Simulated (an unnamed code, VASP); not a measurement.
# Cross-check of TiSeS (1T TiSSe monolayer) between VASP and the unnamed code, part 2 of 2

Wanted: the spread between two codes on one cell, functional and k mesh. Of the first pair: The structure shown is the end of the unnamed-code relaxation below.

VASP 6.6.1 and the unnamed code.

So far. Step 4 (Differences): The largest component of a force difference here is 14 meV/Å. Where the cell holds vacuum, a pressure given here is an average over it and none of the material.

## Step 6: VASP: single point, PBE, start cell, pair 2

Level of this step: PBE, no spin polarisation; plane waves and PAW (Ti_sv, S, Se) (VASP).

The same cell, functional, mesh and smearing now go to VASP, with its own data sets.

Input file INCAR:

```
SYSTEM = TiSeS
PREC = Accurate
ENCUT = 400
EDIFF = 1E-06
NELM = 120
ISMEAR = -1
SIGMA = 0.05
LREAL = .FALSE.
ALGO = Normal
GGA = PE
NBANDS = 18
LASPH = .TRUE.
LORBIT = 11
LWAVE = .FALSE.
LCHARG = .FALSE.
ISIF = 2
GGA_COMPAT = .FALSE.
```

Input file POSCAR:

```
TiSeS
1.0
    3.7387000000      0.0000000000      0.0000000000
   -1.8693500000      3.2378090000      0.0000000000
    0.0000000000      0.0000000000     16.1400000000
Ti S Se
1 1 1
Direct
    0.0000000000      0.0000000000      0.5051669765
    0.3333333333      0.6666666667      0.5946337670
    0.6666666667      0.3333333333      0.4001992565
```

Input file KPOINTS:

```
Automatic mesh
0
Gamma
5 5 1
0 0 0
```

The projector-augmented-wave data sets are Ti_sv, S and Se (PBE family, release 64).

Command:

```bash
$ mpirun -np 1 vasp_std
```

Numbers of over 12 decimals in the logs are rounded to 6 here.

What it wrote:

```text
[... set-up lines as in an earlier step ...]
 entering main loop
       N       E                     dE             d eps       ncg     rms          rms(c)
DAV:   1     0.150518410577E+03    0.15052E+03   -0.10303E+04   220   0.900E+02
DAV:   2    -0.689073973952E+00   -0.15121E+03   -0.14871E+03   228   0.243E+02
DAV:   3    -0.218017367189E+02   -0.21113E+02   -0.20852E+02   294   0.809E+01
DAV:   4    -0.230731954631E+02   -0.12715E+01   -0.12695E+01   254   0.188E+01
[...]
DAV:  21    -0.184558761725E+02   -0.15648E-04   -0.19500E-06   176   0.926E-03    0.205E-03
DAV:  22    -0.184558829054E+02   -0.67330E-05   -0.65050E-07   156   0.446E-03    0.498E-04
DAV:  23    -0.184558838724E+02   -0.96696E-06   -0.48177E-08   120   0.113E-03
   1 F= -.18455884E+02 E0= -.18447465E+02  d E =-.168386E-01
```

Parts of OUTCAR (step 6):

```text
  Total       -5.7468420     -5.7468414     -4.9128022      0.0000000      0.0000000      0.0000000
  in kB      -47.1264219    -47.1264168    -40.2869593      0.0000000      0.0000000      0.0000000
  external PRESSURE =     -44.8465993 kB  Pullay stress =       0.0000000 kB

 POSITION                                       TOTAL-FORCE (eV/Angst)
 -----------------------------------------------------------------------------------
      0.00000      0.00000      8.15340         0.000000     -0.000000      0.300994
     -0.00000      2.15854      9.59739        -0.000000      0.000000     -1.705557
      1.86935      1.07927      6.45922         0.000000     -0.000000      1.404563
 -----------------------------------------------------------------------------------
    total drift:                               -0.000000      0.000000      0.001171

  FREE ENERGIE OF THE ION-ELECTRON SYSTEM (eV)
  ---------------------------------------------------
  free  energy   TOTEN  =       -18.4558838724 eV

  energy  without entropy=      -18.4390452624  energy(sigma->0) =      -18.44746457

[... 3 further parts left out ...]
[key lines of the parts left out:]
E-fermi :  -2.3079
```

The gap is under twice the smearing width, so the edge states are partly filled and the run can't tell a small gap from a semimetal.

## Step 7: Differences

What differs besides the data sets and the points named for the pairs above, as far as they apply: the data sets hold 34 valence electrons in the unnamed code (on its default PAW (the set named soft_2) files) and 24 in VASP; the cutoff is 420 eV in the unnamed code and 400 eV in VASP. Total energies have different zeros and are not compared.

Forces (eV/Å; atoms numbered as in POSCAR):

```csv
atom,"unnamed code x, y, z","VASP x, y, z"
Ti1,"0.000, 0.000, 0.299","0.000, 0.000, 0.301"
S2,"0.000, 0.000, -1.717","0.000, 0.000, -1.706"
Se3,"0.000, 0.000, 1.419","0.000, 0.000, 1.405"
```

The forces differ by 6.1 meV/Å r.m.s., which is 0.8 % of the r.m.s. force of 0.743 eV/Å (both taken over all components). Where the cell holds vacuum, a pressure given here is an average over it and none of the material.

## Step 8: unnamed code: relaxation, PBE

This run makes the geometry at which the two programs are then compared.

The structure compared here is the end of the unnamed-code relaxation.

This is the run of step 5 again, met here at its other cell.

## Step 9: VASP: single point, PBE, cell relaxed in part, pair 3

The same cell, functional, mesh and smearing now go to VASP, with its own data sets.

Changes to INCAR since step 6:

```diff
@@ -2,3 +2,3 @@
 PREC = Accurate
-ENCUT = 400
+ENCUT = 500
 EDIFF = 1E-06
```

Input file POSCAR:

```
TiSeS
1.0
    3.4582873270      0.0000000000      0.0000000000
   -1.7291436635      2.9949646787      0.0000000000
    0.0000000000      0.0000000000     16.1400000000
Ti S Se
1 1 1
Direct
    0.0000000000      0.0000000000      0.5060024291
    0.3333333333      0.6666666667      0.5897471121
    0.6666666667      0.3333333333      0.4042504588
```

KPOINTS is that of step 6.

Command:

```bash
$ mpirun -np 1 vasp_std
```

What it wrote:

```text
[... set-up lines as in an earlier step ...]
 entering main loop
       N       E                     dE             d eps       ncg     rms          rms(c)
DAV:   1     0.169706948384E+03    0.16971E+03   -0.11383E+04   212   0.108E+03
DAV:   2     0.132848862473E+01   -0.16838E+03   -0.16493E+03   216   0.258E+02
DAV:   3    -0.213020639436E+02   -0.22631E+02   -0.22420E+02   316   0.883E+01
DAV:   4    -0.224474194432E+02   -0.11454E+01   -0.11437E+01   246   0.182E+01
[...]
DAV:  21    -0.190660275676E+02   -0.90121E-05   -0.45161E-07   162   0.270E-03    0.110E-03
DAV:  22    -0.190660298677E+02   -0.23001E-05   -0.13389E-07   140   0.179E-03    0.243E-04
DAV:  23    -0.190660304974E+02   -0.62970E-06   -0.34746E-08   126   0.889E-04
   1 F= -.19066030E+02 E0= -.19058327E+02  d E =-.154062E-01
```

OUTCAR, selected parts (step 9):

```text
  Total        0.0033143      0.0033143      0.0200927      0.0000000     -0.0000000     -0.0000000
  in kB        0.0317651      0.0317651      0.1925718      0.0000000     -0.0000000     -0.0000000
  external PRESSURE =       0.0853673 kB  Pullay stress =       0.0000000 kB

 POSITION                                       TOTAL-FORCE (eV/Angst)
 -----------------------------------------------------------------------------------
      0.00000      0.00000      8.16688         0.000000     -0.000000      0.007732
     -0.00000      1.99664      9.51852         0.000000     -0.000000      0.008531
      1.72914      0.99832      6.52460        -0.000000      0.000000     -0.016263
 -----------------------------------------------------------------------------------
    total drift:                                0.000000     -0.000000      0.000003

  FREE ENERGIE OF THE ION-ELECTRON SYSTEM (eV)
  ---------------------------------------------------
  free  energy   TOTEN  =       -19.0660304974 eV

  energy  without entropy=      -19.0506242738  energy(sigma->0) =      -19.05832739

[... 1 part as in an earlier step ...]

[... 2 further parts left out ...]
[key lines of the parts left out:]
E-fermi :  -1.5368
```

## Step 10: Comparison

What differs besides the data sets and the points named for the pairs above, as far as they apply: the data sets hold 34 valence electrons in the unnamed code (on its default PAW (the set named soft_2) files) and 24 in VASP. Total energies have different zeros and are not compared.

Both answers:

```csv
quantity,unnamed code,VASP,difference
pressure (GPa),0.00,0.01,0.00
```

The largest component of a force difference here is 14 meV/Å. Where the cell holds vacuum, a pressure given here is an average over it and none of the material.

## Step 11: Outcome

| Property | Result |
| --- | --- |
| difference in pressure (single point, PBE, cell relaxed in part, pair 1) | -0.0050 GPa |
| r.m.s. force difference (single point, PBE, cell relaxed in part, pair 1) | 6.0 meV/Å |
| r.m.s. force difference (single point, PBE, start cell, pair 2) | 0.82 % of the r.m.s. force |
| difference in pressure (single point, PBE, cell relaxed in part, pair 3) | -0.0050 GPa |

What this shows: The r.m.s. force difference is 6.0 meV/Å (single point, PBE, cell relaxed in part, pair 1), within the 12 meV/Å picked in this series as the mark of a large difference. The data sets hold unlike numbers of valence electrons (34 in the unnamed code and 24 in VASP), so part of the differences may come from the potentials. 1 further pair of this series is not shown here. How closely two codes agree says nothing of how well the functional describes the real material.

[Lines on the potential files, build, host, timing and source positions are cut from VASP's logs without a mark.]

[Logs are printed without paths, hosts, clocks, repeated set-up lines and the standing remarks that a program may print on its own settings, such as how far it seeks lower states.]

[Hosts, paths, dates, database ids (printed as entryN), source tags and the programs' standing remarks are cut or masked in the printed files.]

[VASP runs that did not converge can be left out without a line of their own.]
